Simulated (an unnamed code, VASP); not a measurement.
**Two plane-wave programs on BaAs**

```
Ba As
1.0
     0.00000    3.11903    3.11903
     3.11903    0.00000    3.11903
     3.11903    3.11903    0.00000
Ba As
1 1
Cartesian
  0.0000 0.0000 0.0000
  3.1190 3.1190 3.1190
```

Alike in both runs: functional r2SCAN; k mesh 9 × 9 × 9; occupations fermi-dirac, width 0.1253 eV; no spin polarisation.

The unnamed code relaxed the structure, and its values are those at the end. VASP's run is a single point on that final structure, the one shown.

```csv
,VASP,unnamed code
version,VASP 6.6.1,unnamed code
potentials or method,"VASP PAW PBE potentials, release 64 (Ba_sv, As)",PAW plane waves
plane-wave cutoff (eV),520,500
valence electrons in the cell,15,25
```

|  | VASP | unnamed code | unnamed code less VASP |
| --- | --- | --- | --- |
| pressure (GPa) | 11.9 | 11.1 | -0.75 |

With one functional, cell and mesh, what is left measures potentials, basis and numerics. The two sets of potentials don't hold the same shells in valence. The unnamed code warned: «stress_scf_threshold_loose».

Caveats: the PAW data sets were made with another functional, which shifts forces and pressure a little (VASP). Spin-orbit coupling is left out, which matters for the levels of Ba.
